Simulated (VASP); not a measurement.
# C: convergence, molecular dynamics at constant energy

C, P6_3/mmc (no. 194), 8 atoms in the cell. PBEsol, molecular dynamics; PAW potentials C (PBE set). VASP 6.6.1.

Wanted: spread of the conserved energy within 1 meV/atom; rise of the mean potential energy above the start within 2 meV/atom; mean pressure within 0.5 GPa.

Ensemble: NVE; Temperature set (K): 1000.

POSCAR:
```
C
1.0
    2.4610000000      0.0000000000      0.0000000000
    0.0000000000      4.2625770374      0.0000000000
    0.0000000000      0.0000000000      6.7080000000
C
8
Direct
    0.0000000000      0.0000000000      0.2500000000
    0.5000000000      0.5000000000      0.2500000000
    0.0000000000      0.0000000000      0.7500000000
    0.5000000000      0.5000000000      0.7500000000
    0.0000000000      0.3333333334      0.2500000000
    0.5000000000      0.8333333334      0.2500000000
    0.5000000000      0.1666666666      0.7500000000
    0.0000000000      0.6666666666      0.7500000000
```

The series start from Time step (fs): 1; Electronic threshold (eV): 1e-5; Cutoff (eV): 400; k mesh: 5 × 3 × 2; Precision and projection: Accurate, reciprocal space; Electronic algorithm: Normal; Extrapolation between steps: IWAVPR 12, NELMIN 4. Each series keeps the choices made before it, and each single choice may use up half of a tolerance.

## Time step (fs)

| Time step (fs) | Spread of the conserved energy (meV/atom) | Rise of the mean potential energy above the start (meV/atom) | Mean pressure (GPa) | Time (s) |
|---|---|---|---|---|
| 3 | 16.6 | 58.1 | 0.57 | 36 |
| 2 | 6.8 | 53.6 | 0.34 | 47 |
| 1.5 | 3.7 | 52.5 | 0.28 | 63 |
| 1 | 1.6 | 51.7 | 0.23 | 91 |
| 0.5 (reference) | 0.4 | 51.4 | 0.20 | 140 |

Chosen: 0.5; the next looser run already misses, so convergence isn't shown beyond this value.

## Electronic threshold (eV)

| Electronic threshold (eV) | Spread of the conserved energy (meV/atom) | Rise of the mean potential energy above the start (meV/atom) | Mean pressure (GPa) | Time (s) |
|---|---|---|---|---|
| 0.001 | 0.4 | 51.4 | 0.21 | 131 |
| 0.0001 | 0.4 | 51.4 | 0.20 | 133 |
| 1e-5 | 0.4 | 51.4 | 0.20 | 140 |
| 1e-6 | 0.4 | 51.4 | 0.20 | 140 |
| 1e-7 (reference) | 0.4 | 51.4 | 0.20 | 165 |

Chosen: 0.001, the loosest value from which every tighter one stays within half of the tolerance.

## Cutoff (eV)

| Cutoff (eV) | Spread of the conserved energy (meV/atom) | Rise of the mean potential energy above the start (meV/atom) | Mean pressure (GPa) | Time (s) |
|---|---|---|---|---|
| 300 | 0.4 | 51.5 | -14.25 | 95 |
| 360 | 0.4 | 51.7 | -2.99 | 121 |
| 400 | 0.4 | 51.4 | 0.21 | 131 |
| 460 | 0.4 | 51.4 | 2.25 | 177 |
| 520 | 0.4 | 51.4 | 2.52 | 243 |
| 580 (reference) | 0.4 | 51.4 | 2.22 | 264 |

Chosen: 580; the next looser run already misses, so convergence isn't shown beyond this value.

## k mesh

| k mesh | Spread of the conserved energy (meV/atom) | Rise of the mean potential energy above the start (meV/atom) | Mean pressure (GPa) | Time (s) |
|---|---|---|---|---|
| 1 × 1 × 1 | 1.8 | -68.8 | 20.25 | 60 |
| 5 × 3 × 2 | 0.4 | 51.4 | 2.22 | 264 |
| 6 × 4 × 3 | 0.4 | 50.2 | 2.25 | 410 |
| 7 × 5 × 4 (reference) | 0.4 | 51.6 | 2.03 | 659 |

Chosen: 7 × 5 × 4; the next looser run already misses, so convergence isn't shown beyond this value.

## Precision and projection

| Precision and projection | Spread of the conserved energy (meV/atom) | Rise of the mean potential energy above the start (meV/atom) | Mean pressure (GPa) | Time (s) |
|---|---|---|---|---|
| Accurate, reciprocal space | 0.4 | 51.6 | 2.03 | 659 |
| Accurate, Auto | 0.4 | 51.6 | 2.03 | 1052 |
| Normal, Auto | 0.4 | 51.6 | 2.02 | 395 |
| Single, Auto | 0.4 | 51.6 | 2.02 | 763 |
| Low, On | 0.4 | 52.2 | 1.94 | 315 |

Chosen: Low, On, the fastest of those that stay within half of the tolerance.

## Electronic algorithm

| Electronic algorithm | Spread of the conserved energy (meV/atom) | Rise of the mean potential energy above the start (meV/atom) | Mean pressure (GPa) | Time (s) |
|---|---|---|---|---|
| Normal | 0.4 | 52.2 | 1.94 | 315 |
| Fast | 0.5 | 52.4 | 1.92 | 306 |
| VeryFast | 0.4 | 52.2 | 1.93 | 306 |
| All | 0.8 | 52.1 | 1.93 | 399 |

Chosen: Normal; no other choice that stays within half of the tolerance saves 30 % of the time.

## Extrapolation between steps

| Extrapolation between steps | Spread of the conserved energy (meV/atom) | Rise of the mean potential energy above the start (meV/atom) | Mean pressure (GPa) | Time (s) |
|---|---|---|---|---|
| IWAVPR 12, NELMIN 4 | 0.4 | 52.2 | 1.94 | 315 |
| NELMIN 2 | 0.5 | 52.3 | 1.94 | 259 |
| MAXMIX 40 | 0.4 | 52.2 | 1.94 | 329 |
| IWAVPR 11 | 0.4 | 52.3 | 1.94 | 368 |
| IWAVPR 0 | 3.7 | 53.0 | 1.99 | 417 |
| IWAVPR 13 | 0.6 | 52.1 | 1.94 | 370 |

Chosen: IWAVPR 12, NELMIN 4.

## All choices together

| Input | Spread of the conserved energy (meV/atom) | Rise of the mean potential energy above the start (meV/atom) | Mean pressure (GPa) | Time (s) |
|---|---|---|---|---|
| defaults with a 3 fs step (naive) | 59.5 | -56.0 | 9.93 | 10 |
| chosen settings | 0.4 | 52.2 | 1.94 | 315 |
| reference settings throughout | 0.4 | 51.6 | 2.03 | 832 |

The chosen settings stay within the tolerance of the reference run, but the reference itself isn't shown to be converged in: Time step (fs), Cutoff (eV), k mesh.

## The input

INCAR:
```
ALGO = Normal ; ANDERSEN_PROB = 0.0
EDIFF = 0.001 ; ENCUT = 580
GGA = PS ; IBRION = 0
ISIF = 2 ; ISMEAR = -1
ISYM = 0 ; KPAR = 4
LASPH = True ; LCHARG = False
LREAL = On ; LWAVE = False
MDALGO = 1 ; NELM = 60
NELMIN = 4 ; NSW = 80
POTIM = 0.5 ; PREC = Low
RANDOM_SEED = 820339 0 0 ; SIGMA = 0.05
TEBEG = 1000
```

KPOINTS:
```
Automatic mesh
0
Gamma
  7 5 4
  0 0 0
```

Commands:
```
cat potpaw_PBE.64/C/POTCAR > POTCAR
mpirun -np 4 vasp_std > vasp.out
```

Limits: 40 fs of 8 atoms are too short for converged averages; the cell is only 2.5 Å across, so each atom moves in step with near copies of itself.

The chosen input took VASP 6.6.1 315 s on 4 cores (Intel Xeon Platinum 8259CL @ 2.50GHz (Skylake/Cascade Lake)), a shared host.

## An input that fails: no time step given

VASP's message: Fatal error! IBRION=0, but no entry for POTIM on file INCAR. MUST be specified!.

Changed tags against the starting input:
```
- POTIM = 1.0
```
